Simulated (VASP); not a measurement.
A (001) film of HgTe (zinc blende) is held to a substrate: the a axis is strained and b keeps its length, while the normal axis and the ions relax (no surfaces; a periodic cell). The unstrained cell, as relaxed on a 6×6×5 mesh, which leaves it slightly off cubic:

```
HgTe
1.0
    4.56500     0.00000     0.00000
    0.00000     4.56500     0.00000
    0.00000     0.00000     6.43147
Hg Te
2 2
Cartesian
  0.00000   0.00000   0.00000
  2.28250   2.28250   3.21574
  2.28250   0.00000   1.60787
  0.00000   2.28250   4.82361
```

Method: LDA (Ceperley-Alder, Perdew-Zunger), VASP's LDA PAW potentials (set 64) (plane waves; VASP 6.6.1). The films relaxed at 500 eV, and energies and bands are at 400 eV on a 7×7×5 Γ-centred mesh. The normal strain counts from the bulk cell relaxed at the lower cut-off; gaps come from mesh and path in this cell's own zone, into which the crystal's zone is folded, and 0.00 means none. mBJ runs use the same cells.

Spin-orbit coupling is left out. With it, unstrained HgTe is a zero-gap semimetal with inverted bands, so the small mBJ gaps here show only how this level without the coupling responds to strain, and aren't those of the real material.

| strain along a (%) | strain along the normal (%) | E over the lowest row (meV/atom) | gap, mBJ (eV) |
|---|---|---|---|
| -2 | +1.44 | 1.3 | 0.04 |
| -1 | +0.77 | 0.0 | 0.06 |
| +1 | ? | ? | ? |
| +2 | ? | ? | ? |

### Question
Complete the blanks.

### Answer

- +2, strain along the normal (%): -1.51
- +2, E over the lowest row (meV/atom): 1.3
- +2, gap, mBJ (eV): 0.08
- +1, strain along the normal (%): -0.76
- +1, E over the lowest row (meV/atom): 0.0
- +1, gap, mBJ (eV): 0.07

Runs of the series that failed, ran out of time, didn't relax or are held back are left out.

The compound is HgTe in the zinc blende structure.
